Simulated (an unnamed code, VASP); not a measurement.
# B49H50CN50 (BN(111) slab, H on both faces) in two plane-wave programs

Wanted: the spread between two codes on one cell, functional and k mesh. Of the first pair: The structure shown is the start of the unnamed-code relaxation below; VASP solves that cell, so the two are compared at the walk's first step.

Calculated with the unnamed code; plane waves, with VASP 6.6.1 beside it; LDA.

### Step 1. Set-up

The cell holds 150 atoms: 49 B, 50 N, 1 C and 50 H. Its edges and angles: a = 12.784 Å, b = 12.784 Å, c = 16.820 Å, α = 90.0°, β = 90.0°, γ = 60.0°. It derives from BN (zinc-blende). As first built, before any earlier steps moved the atoms or strained the cell (in the runner's words): zinc-blende BN (a = 3.616 A), (111) slab of 4 atomic planes, 5 x 5 surface cells, H on the broken bonds of both faces; displaced by a Gaussian of 0.02 A. Vacuum lies along c. Nearest the centre at fractional (0.867, 0.867, 0.572): C100 at 0.00 Å, H150 at 1.21 Å, N97 at 1.57 Å, N89 at 1.57 Å, N99 at 1.58 Å, B47 at 2.52 Å, B39 at 2.52 Å, B49 at 2.52 Å.

### Step 2. The unnamed code: relaxation, LDA

The unnamed code runs on its default PAW (the set named soft_2) files.

The two programs are compared at the cell with which this relaxation starts, whose forces are those of its first step.

File input.yaml:

```yaml
crystal:
  lattice:
    - [12.78449, 0.0, 0.0]
    - [6.39225, 11.07169, 0.0]
    - [0.0, 0.0, 16.81962]
  atoms:
    - { symbol: B, position: [0.13319, 0.1337, 0.45037] }
    - { symbol: "N", position: [0.99987, 0.00036, 0.4186] }
    - { symbol: B, position: [0.06654, 0.06702, 0.57156] }
    - { symbol: "N", position: [0.1332, 0.13369, 0.53901] }
    - { symbol: B, position: [0.13319, 0.3337, 0.45039] }
    - { symbol: "N", position: [0.99987, 0.20036, 0.41862] }
    - { symbol: B, position: [0.06652, 0.26703, 0.57158] }
    - { symbol: "N", position: [0.13319, 0.3337, 0.53903] }
    - { symbol: B, position: [0.13319, 0.53369, 0.45037] }
    - { symbol: "N", position: [0.99986, 0.40036, 0.41863] }
    - { symbol: B, position: [0.06652, 0.46704, 0.57158] }
    - { symbol: "N", position: [0.1332, 0.53369, 0.53901] }
    - { symbol: B, position: [0.1332, 0.73369, 0.45035] }
    - { symbol: "N", position: [0.99986, 0.60036, 0.41862] }
    - { symbol: B, position: [0.06653, 0.66704, 0.57156] }
    - { symbol: "N", position: [0.1332, 0.73369, 0.53899] }
    - { symbol: B, position: [0.13321, 0.93369, 0.45035] }
    - { symbol: "N", position: [0.99987, 0.80035, 0.4186] }
    - { symbol: B, position: [0.06654, 0.86702, 0.57155] }
    - { symbol: "N", position: [0.13321, 0.93369, 0.539] }
    - { symbol: B, position: [0.33319, 0.1337, 0.45037] }
    - { symbol: "N", position: [0.19986, 0.00037, 0.41861] }
    - { symbol: B, position: [0.26653, 0.06703, 0.57156] }
    - { symbol: "N", position: [0.3332, 0.1337, 0.53901] }
    - { symbol: B, position: [0.33319, 0.3337, 0.45037] }
    - { symbol: "N", position: [0.19985, 0.20037, 0.41863] }
    - { symbol: B, position: [0.26654, 0.26703, 0.57157] }
    - { symbol: "N", position: [0.3332, 0.3337, 0.53901] }
    - { symbol: B, position: [0.3332, 0.53369, 0.45036] }
    - { symbol: "N", position: [0.19985, 0.40036, 0.41863] }
    - { symbol: B, position: [0.26653, 0.46703, 0.57157] }
    - { symbol: "N", position: [0.3332, 0.53369, 0.539] }
    - { symbol: B, position: [0.3332, 0.73369, 0.45035] }
    - { symbol: "N", position: [0.19987, 0.60035, 0.41861] }
    - { symbol: B, position: [0.26653, 0.66703, 0.57155] }
    - { symbol: "N", position: [0.3332, 0.73369, 0.53899] }
    - { symbol: B, position: [0.3332, 0.9337, 0.45036] }
    - { symbol: "N", position: [0.19987, 0.80036, 0.4186] }
    - { symbol: B, position: [0.26654, 0.86702, 0.57155] }
    - { symbol: "N", position: [0.3332, 0.9337, 0.539] }
    - { symbol: B, position: [0.5332, 0.1337, 0.45036] }
    - { symbol: "N", position: [0.39986, 0.00037, 0.41861] }
    - { symbol: B, position: [0.46654, 0.06703, 0.57156] }
    - { symbol: "N", position: [0.5332, 0.1337, 0.539] }
    - { symbol: B, position: [0.5332, 0.33369, 0.45036] }
    - { symbol: "N", position: [0.39986, 0.20037, 0.41861] }
    - { symbol: B, position: [0.46653, 0.26703, 0.57156] }
    - { symbol: "N", position: [0.5332, 0.33369, 0.539] }
    - { symbol: B, position: [0.5332, 0.53369, 0.45035] }
    - { symbol: "N", position: [0.39986, 0.40036, 0.41861] }
    - { symbol: B, position: [0.46654, 0.46702, 0.57155] }
    - { symbol: "N", position: [0.5332, 0.53369, 0.53899] }
    - { symbol: B, position: [0.5332, 0.7337, 0.45035] }
    - { symbol: "N", position: [0.39987, 0.60035, 0.4186] }
    - { symbol: B, position: [0.46653, 0.66703, 0.57155] }
    - { symbol: "N", position: [0.53319, 0.7337, 0.53899] }
    - { symbol: B, position: [0.53319, 0.9337, 0.45035] }
    - { symbol: "N", position: [0.39986, 0.80036, 0.4186] }
    - { symbol: B, position: [0.46653, 0.86703, 0.57155] }
    - { symbol: "N", position: [0.53319, 0.9337, 0.53899] }
    - { symbol: B, position: [0.7332, 0.13369, 0.45035] }
    - { symbol: "N", position: [0.59986, 0.00037, 0.4186] }
    - { symbol: B, position: [0.66654, 0.06702, 0.57155] }
    - { symbol: "N", position: [0.7332, 0.13369, 0.53899] }
    - { symbol: B, position: [0.7332, 0.33369, 0.45036] }
    - { symbol: "N", position: [0.59987, 0.20036, 0.4186] }
    - { symbol: B, position: [0.66653, 0.26701, 0.57156] }
    - { symbol: "N", position: [0.7332, 0.33369, 0.539] }
    - { symbol: B, position: [0.7332, 0.53369, 0.45037] }
    - { symbol: "N", position: [0.59987, 0.40036, 0.4186] }
    - { symbol: B, position: [0.66653, 0.46703, 0.57156] }
    - { symbol: "N", position: [0.73319, 0.5337, 0.53901] }
    - { symbol: B, position: [0.7332, 0.7337, 0.45036] }
    - { symbol: "N", position: [0.59987, 0.60036, 0.41861] }
    - { symbol: B, position: [0.66652, 0.66704, 0.57156] }
    - { symbol: "N", position: [0.73319, 0.7337, 0.539] }
    - { symbol: B, position: [0.7332, 0.93369, 0.45035] }
    - { symbol: "N", position: [0.59986, 0.80037, 0.4186] }
    - { symbol: B, position: [0.66653, 0.86704, 0.57155] }
    - { symbol: "N", position: [0.7332, 0.9337, 0.53899] }
    - { symbol: B, position: [0.93321, 0.13369, 0.45036] }
    - { symbol: "N", position: [0.79987, 0.00035, 0.41859] }
    - { symbol: B, position: [0.86654, 0.06702, 0.57155] }
    - { symbol: "N", position: [0.9332, 0.13369, 0.539] }
    - { symbol: B, position: [0.9332, 0.3337, 0.45038] }
    - { symbol: "N", position: [0.79987, 0.20036, 0.41861] }
    - { symbol: B, position: [0.86653, 0.26702, 0.57157] }
    - { symbol: "N", position: [0.93319, 0.3337, 0.53902] }
    - { symbol: B, position: [0.93319, 0.5337, 0.45037] }
    - { symbol: "N", position: [0.79987, 0.40036, 0.41862] }
    - { symbol: B, position: [0.86652, 0.46703, 0.57157] }
    - { symbol: "N", position: [0.93319, 0.5337, 0.53901] }
    - { symbol: B, position: [0.9332, 0.73369, 0.45036] }
    - { symbol: "N", position: [0.79986, 0.60036, 0.41861] }
    - { symbol: B, position: [0.86653, 0.66704, 0.57156] }
    - { symbol: "N", position: [0.9332, 0.7337, 0.539] }
    - { symbol: B, position: [0.93321, 0.93369, 0.45035] }
    - { symbol: "N", position: [0.79987, 0.80036, 0.4186] }
    - { symbol: C, position: [0.86653, 0.86703, 0.57155] }
    - { symbol: "N", position: [0.9332, 0.93369, 0.53899] }
    - { symbol: H, position: [0.99988, 0.00037, 0.35705] }
    - { symbol: H, position: [0.06654, 0.067, 0.64327] }
    - { symbol: H, position: [0.99987, 0.20039, 0.35707] }
    - { symbol: H, position: [0.06652, 0.26701, 0.64329] }
    - { symbol: H, position: [0.99986, 0.40036, 0.35708] }
    - { symbol: H, position: [0.06651, 0.46706, 0.64329] }
    - { symbol: H, position: [0.99986, 0.60034, 0.35706] }
    - { symbol: H, position: [0.06654, 0.66706, 0.64327] }
    - { symbol: H, position: [0.99988, 0.80034, 0.35705] }
    - { symbol: H, position: [0.06654, 0.86702, 0.64326] }
    - { symbol: H, position: [0.19985, 0.00039, 0.35706] }
    - { symbol: H, position: [0.26654, 0.06703, 0.64327] }
    - { symbol: H, position: [0.19983, 0.2004, 0.35707] }
    - { symbol: H, position: [0.26656, 0.26702, 0.64328] }
    - { symbol: H, position: [0.19983, 0.40036, 0.35707] }
    - { symbol: H, position: [0.26654, 0.46702, 0.64327] }
    - { symbol: H, position: [0.19986, 0.60034, 0.35706] }
    - { symbol: H, position: [0.26653, 0.66704, 0.64326] }
    - { symbol: H, position: [0.19987, 0.80036, 0.35705] }
    - { symbol: H, position: [0.26655, 0.86702, 0.64326] }
    - { symbol: H, position: [0.39984, 0.0004, 0.35705] }
    - { symbol: H, position: [0.46654, 0.06702, 0.64327] }
    - { symbol: H, position: [0.39983, 0.2004, 0.35706] }
    - { symbol: H, position: [0.46654, 0.26703, 0.64327] }
    - { symbol: H, position: [0.39985, 0.40035, 0.35706] }
    - { symbol: H, position: [0.46656, 0.46702, 0.64326] }
    - { symbol: H, position: [0.39988, 0.60034, 0.35705] }
    - { symbol: H, position: [0.46653, 0.66702, 0.64326] }
    - { symbol: H, position: [0.39986, 0.80038, 0.35705] }
    - { symbol: H, position: [0.46654, 0.86703, 0.64326] }
    - { symbol: H, position: [0.59985, 0.00037, 0.35704] }
    - { symbol: H, position: [0.66655, 0.06702, 0.64326] }
    - { symbol: H, position: [0.59987, 0.20037, 0.35705] }
    - { symbol: H, position: [0.66653, 0.267, 0.64326] }
    - { symbol: H, position: [0.59988, 0.40035, 0.35705] }
    - { symbol: H, position: [0.66651, 0.46703, 0.64327] }
    - { symbol: H, position: [0.59988, 0.60035, 0.35705] }
    - { symbol: H, position: [0.66651, 0.66705, 0.64327] }
    - { symbol: H, position: [0.59986, 0.80037, 0.35705] }
    - { symbol: H, position: [0.66653, 0.86705, 0.64326] }
    - { symbol: H, position: [0.79989, 0.00035, 0.35704] }
    - { symbol: H, position: [0.86653, 0.067, 0.64326] }
    - { symbol: H, position: [0.79989, 0.20036, 0.35705] }
    - { symbol: H, position: [0.86651, 0.26701, 0.64328] }
    - { symbol: H, position: [0.79989, 0.40034, 0.35707] }
    - { symbol: H, position: [0.8665, 0.46705, 0.64328] }
    - { symbol: H, position: [0.79988, 0.60034, 0.35706] }
    - { symbol: H, position: [0.86651, 0.66706, 0.64327] }
    - { symbol: H, position: [0.79987, 0.80034, 0.35705] }
    - { symbol: H, position: [0.86652, 0.86704, 0.64326] }
kpoints:
  mp_grid: { grid: [1, 1, 1] }
hamiltonian:
  xc: lda
scf:
  occupations: { method: fermi_dirac, width: 0.025 }
output:
  forces: true
  eigenvalues: true
relax:
  f_tol: 0.05
  max_steps: 90
```

Run with:

```
dft run input.yaml --threads 4 --pin off --max-ram 8192MiB --backend cpu --events-out ev --progress --plain --runs-dir out
```

Numbers of over 12 decimals in the logs are rounded to 6 here.

The program printed:

```text
Engine: dft, aarch64-unknown-linux-gnu
Pseudopotentials: kind: paw
Pseudopotential: B, paw, valence charge 3, recommended cutoff 420 eV (normal), B.paw
Pseudopotential: N, paw, valence charge 5, recommended cutoff 420 eV (normal), N.paw
Pseudopotential: C, paw, valence charge 4, recommended cutoff 420 eV (normal), C.paw
Pseudopotential: H, paw, valence charge 1, recommended cutoff 420 eV (normal), H.paw
Functional definition: SPW92
  exchange = slater_x
  correlation = pw_c
Crystal: 150 atoms, lattice volume = 2380.748 Å³
Basis set: ecut = 420 eV, 46521 PW (Γ)
Bands: 376, of which v1, the nominal top of the filled ones, is band 226 counted from 1 (225 counted from 0)
Symmetry: 1 space group operations
Space group: P1 (ITA 1), of the structure as read, at distance tolerance 1.3e-4 Å
k-points: 1
Non-local potential: B, projectors of the file, l = 0: 2, l = 1: 2, l = 2: 1
Non-local potential: N, projectors of the file, l = 0: 2, l = 1: 2, l = 2: 1
Non-local potential: C, projectors of the file, l = 0: 2, l = 1: 2, l = 2: 1
Non-local potential: H, projectors of the file, l = 0: 2, l = 1: 1
PAW form: soft (Blöchl's): semilocal exchange-correlation on the pseudo side does not see the compensation charge
PAW frozen core: B, regenerated for the run's functional, and the local potential with it (the file was generated under x = pbe(κ = 0.804, μ = 0.219515), c = pbe(β = 0.066725))
PAW frozen core: N, regenerated for the run's functional, and the local potential with it (the file was generated under x = pbe(κ = 0.804, μ = 0.219515), c = pbe(β = 0.066725))
PAW frozen core: C, regenerated for the run's functional, and the local potential with it (the file was generated under x = pbe(κ = 0.804, μ = 0.219515), c = pbe(β = 0.066725))
PAW one-centre angular grid: B, 110 points (default); XC on 64 Gauss nodes
PAW one-centre angular grid: N, 110 points (default); XC on 64 Gauss nodes
PAW one-centre angular grid: C, 110 points (default); XC on 64 Gauss nodes
PAW one-centre angular grid: H, 110 points (default); XC on 64 Gauss nodes
Initial density: superposition of atomic densities (neutral atoms: chi_scale 0, normalization atom), corrected by the library's trained network
Initial wavefunctions: pseudopotential atomic-orbital guess
Functional: x = slater, c = lda
SCF iter   1: F=—  HF=-27176.318010 eV  |F-HF|=—  |Δ(HF+E_count)|=         —  Δρ=6.72e-3  dr2=2.72e0  ethr=1.77e-3  ⟨swp⟩=9.0  Hψ=2350  notcnv=0  defer=79
preconditioner: auto → LDOS  [insulator: Δε(μ)=2.300 eV  Ē_g=15.634 eV  σ=0.025 eV  W_gap=0.50  n_scr=340 (ndim 8)  ℏωp=16.2 eV  f_vac=0.582  D(μ)=20.00/eV (n_scr^D=72)  ε∞_Penn≈2.1  β→1.0]
SCF iter   2: F=—  HF=-27175.726479 eV  |F-HF|=—  |Δ(HF+E_count)|=   5.92e-1  Δρ=5.84e-3  dr2=9.68e-1  ethr=6.04e-4  ⟨swp⟩=2.0  Hψ=628  notcnv=0  defer=144
SCF iter   3: F=—  HF=-27175.508107 eV  |F-HF|=—  |Δ(HF+E_count)|=   2.18e-1  Δρ=2.33e-3  dr2=1.86e-1  ethr=2.15e-4  ⟨swp⟩=2.0  Hψ=633  notcnv=0  defer=144
SCF iter   4: F=—  HF=-27175.459952 eV  |F-HF|=—  |Δ(HF+E_count)|=   4.82e-2  Δρ=3.96e-4  dr2=1.19e-2  ethr=4.12e-5  ⟨swp⟩=2.0  Hψ=432  notcnv=0  defer=144
SCF iter   5: F=—  HF=-27175.468877 eV  |F-HF|=—  |Δ(HF+E_count)|=   8.93e-3  Δρ=2.07e-4  dr2=2.48e-3  ethr=2.64e-6  ⟨swp⟩=3.0  Hψ=470  notcnv=0  defer=144
SCF iter   6: F=—  HF=-27175.476008 eV  |F-HF|=—  |Δ(HF+E_count)|=   7.13e-3  Δρ=1.15e-4  dr2=9.69e-4  ethr=5.50e-7  ⟨swp⟩=4.0  Hψ=425  notcnv=0  defer=144
SCF iter   7: F=—  HF=-27175.477357 eV  |F-HF|=—  |Δ(HF+E_count)|=   1.35e-3  Δρ=6.73e-5  dr2=4.64e-4  ethr=2.15e-7  ⟨swp⟩=3.0  Hψ=553  notcnv=0  defer=144
SCF iter   8: F=—  HF=-27175.477505 eV  |F-HF|=—  |Δ(HF+E_count)|=   1.48e-4  Δρ=5.22e-5  dr2=3.15e-4  ethr=1.03e-7  ⟨swp⟩=3.0  Hψ=452  notcnv=0  defer=144
SCF iter   9: F=—  HF=-27175.477525 eV  |F-HF|=—  |Δ(HF+E_count)|=   2.00e-5  Δρ=4.49e-5  dr2=2.22e-4  ethr=6.98e-8  ⟨swp⟩=2.0  Hψ=457  notcnv=0  defer=144
SCF iter  10: F=—  HF=-27175.477519 eV  |F-HF|=—  |Δ(HF+E_count)|=   5.96e-6  Δρ=2.83e-5  dr2=1.19e-4  ethr=4.92e-8  ⟨swp⟩=3.0  Hψ=452  notcnv=0  defer=144
SCF iter  11: F=-27175.477510 eV  HF=-27175.477500 eV  |F-HF|=1.00e-5  |Δ(HF+E_count)|=   1.94e-5  Δρ=2.21e-5  dr2=3.87e-5  ethr=1.39e-8  ⟨swp⟩=24.0  Hψ=3522  notcnv=0
SCF 1 converged in 11 iterations: F = -27175.477510 eV  dr2 = 3.87e-5
  greatest PAW one-centre occupation: 0.788 electrons in one spin orbital (limit 2), on the N atom at site 53 (counted from 0), in its partial waves of l = 0
relax step   1: F+E_penalty+E_count = -27175.47750958 eV  Δ(F+E_penalty+E_count) = +0.000e0 eV  max|allowed force component| = 2.566e0 eV/Å  Δτ_max = 0.0000 Å  (11 SCF iters, dr2 threshold 6.25e-5 eV, accepted)
Initial density: handed on by an earlier stage of this run
Initial wavefunctions: those handed on with the density
[...]
- { symbol: B, position: [0.467150, 0.066719, 0.572461] }
    - { symbol: N, position: [0.534872, 0.132418, 0.539549] }
    - { symbol: B, position: [0.533049, 0.333974, 0.450405] }
    - { symbol: N, position: [0.399990, 0.200207, 0.419590] }
    - { symbol: B, position: [0.467041, 0.267122, 0.572245] }
    - { symbol: N, position: [0.533341, 0.333605, 0.539245] }
    - { symbol: B, position: [0.533198, 0.533695, 0.450431] }
    - { symbol: N, position: [0.399789, 0.400286, 0.419008] }
    - { symbol: B, position: [0.466632, 0.467129, 0.571882] }
    - { symbol: N, position: [0.533198, 0.533695, 0.539242] }
    - { symbol: B, position: [0.533049, 0.733564, 0.450405] }
    - { symbol: N, position: [0.399883, 0.600353, 0.418761] }
    - { symbol: B, position: [0.466632, 0.666827, 0.571882] }
    - { symbol: N, position: [0.533341, 0.733641, 0.539245] }
    - { symbol: B, position: [0.533312, 0.933446, 0.450578] }
    - { symbol: N, position: [0.399789, 0.800513, 0.419008] }
    - { symbol: B, position: [0.467040, 0.866425, 0.572245] }
    - { symbol: N, position: [0.534872, 0.933298, 0.539550] }
    - { symbol: B, position: [0.732800, 0.134492, 0.449147] }
    - { symbol: N, position: [0.600322, 0.000132817, 0.418862] }
    - { symbol: B, position: [0.667585, 0.067762, 0.571170] }
    - { symbol: N, position: [0.733315, 0.133460, 0.538224] }
    - { symbol: B, position: [0.733067, 0.333974, 0.450405] }
    - { symbol: N, position: [0.599657, 0.200495, 0.418477] }
    - { symbol: B, position: [0.666261, 0.267569, 0.571544] }
    - { symbol: N, position: [0.733145, 0.333605, 0.539245] }
    - { symbol: B, position: [0.733067, 0.533546, 0.450405] }
    - { symbol: N, position: [0.599856, 0.400380, 0.418762] }
    - { symbol: B, position: [0.666329, 0.467129, 0.571882] }
    - { symbol: N, position: [0.733144, 0.533838, 0.539245] }
    - { symbol: B, position: [0.732800, 0.733296, 0.449147] }
    - { symbol: N, position: [0.599856, 0.600353, 0.418762] }
    - { symbol: B, position: [0.666260, 0.666758, 0.571544] }
    - { symbol: N, position: [0.733315, 0.733813, 0.538225] }
    - { symbol: B, position: [0.733973, 0.933307, 0.447102] }
    - { symbol: N, position: [0.599657, 0.800436, 0.418478] }
    - { symbol: B, position: [0.667585, 0.865241, 0.571170] }
    - { symbol: N, position: [0.738568, 0.931010, 0.537329] }
    - { symbol: B, position: [0.932949, 0.133830, 0.450578] }
    - { symbol: N, position: [0.799730, 0.000630988, 0.416348] }
    - { symbol: B, position: [0.864744, 0.067762, 0.571170] }
    - { symbol: N, position: [0.932801, 0.132418, 0.539550] }
    - { symbol: B, position: [0.933102, 0.333744, 0.451103] }
    - { symbol: N, position: [0.799939, 0.200495, 0.418477] }
    - { symbol: B, position: [0.865927, 0.267122, 0.572246] }
    - { symbol: N, position: [0.932982, 0.333803, 0.539940] }
    - { symbol: B, position: [0.932949, 0.533809, 0.450579] }
    - { symbol: N, position: [0.800016, 0.400286, 0.419009] }
    - { symbol: B, position: [0.865927, 0.467537, 0.572246] }
    - { symbol: N, position: [0.932801, 0.535369, 0.539551] }
    - { symbol: B, position: [0.932810, 0.734470, 0.447103] }
    - { symbol: N, position: [0.799939, 0.600154, 0.418478] }
    - { symbol: B, position: [0.864743, 0.668082, 0.571171] }
    - { symbol: N, position: [0.930513, 0.739066, 0.537330] }
    - { symbol: B, position: [0.932810, 0.933307, 0.447103] }
    - { symbol: N, position: [0.799730, 0.800227, 0.416349] }
    - { symbol: C, position: [0.866531, 0.867028, 0.565013] }
    - { symbol: N, position: [0.930513, 0.931010, 0.537329] }
    - { symbol: H, position: [1.000053, 0.000550621, 0.357243] }
    - { symbol: H, position: [0.065709, 0.066206, 0.644199] }
    - { symbol: H, position: [1.000100, 0.200284, 0.357991] }
    - { symbol: H, position: [0.066028, 0.267279, 0.644519] }
    - { symbol: H, position: [1.000101, 0.400207, 0.357991] }
    - { symbol: H, position: [0.065710, 0.468672, 0.644200] }
    - { symbol: H, position: [1.000053, 0.599984, 0.357244] }
    - { symbol: H, position: [0.062827, 0.671787, 0.642868] }
    - { symbol: H, position: [1.001313, 0.799637, 0.354718] }
    - { symbol: H, position: [0.062827, 0.865975, 0.642867] }
    - { symbol: H, position: [0.199784, 0.000599667, 0.357990] }
    - { symbol: H, position: [0.266784, 0.066523, 0.644519] }
    - { symbol: H, position: [0.199863, 0.200365, 0.358283] }
    - { symbol: H, position: [0.266784, 0.267280, 0.644519] }
    - { symbol: H, position: [0.199782, 0.400206, 0.357991] }
    - { symbol: H, position: [0.266070, 0.468299, 0.643973] }
    - { symbol: H, position: [0.200462, 0.599209, 0.356879] }
    - { symbol: H, position: [0.265190, 0.667699, 0.643296] }
    - { symbol: H, position: [0.200464, 0.800913, 0.356878] }
    - { symbol: H, position: [0.266070, 0.866219, 0.643972] }
    - { symbol: H, position: [0.399707, 0.000601052, 0.357991] }
    - { symbol: H, position: [0.468176, 0.066206, 0.644198] }
    - { symbol: H, position: [0.399707, 0.200282, 0.357990] }
    - { symbol: H, position: [0.467803, 0.266565, 0.643972] }
[...]
- { symbol: H, position: [0.800419, 0.200961, 0.356878] }
    - { symbol: H, position: [0.865723, 0.266565, 0.643973] }
    - { symbol: H, position: [0.800443, 0.400073, 0.357417] }
    - { symbol: H, position: [0.865722, 0.468299, 0.643973] }
    - { symbol: H, position: [0.800419, 0.599208, 0.356879] }
    - { symbol: H, position: [0.865476, 0.671788, 0.642868] }
    - { symbol: H, position: [0.799141, 0.799635, 0.354718] }
    - { symbol: H, position: [0.866530, 0.867030, 0.630676] }
```

Run time: 2.8 min. Hardware: 4 threads of Arm Neoverse V1, shared host; peak memory 2.6 GiB.

[end of part 1 of 2]

[Lines on the potential files, build, host, timing and source positions are cut from VASP's logs without a mark.]

[Logs are printed without paths, hosts, clocks, repeated set-up lines and the standing remarks that a program may print on its own settings, such as how far it seeks lower states.]

[Hosts, paths, dates, database ids (printed as entryN), source tags and the programs' standing remarks are cut or masked in the printed files.]

[VASP runs that did not converge can be left out without a line of their own.]
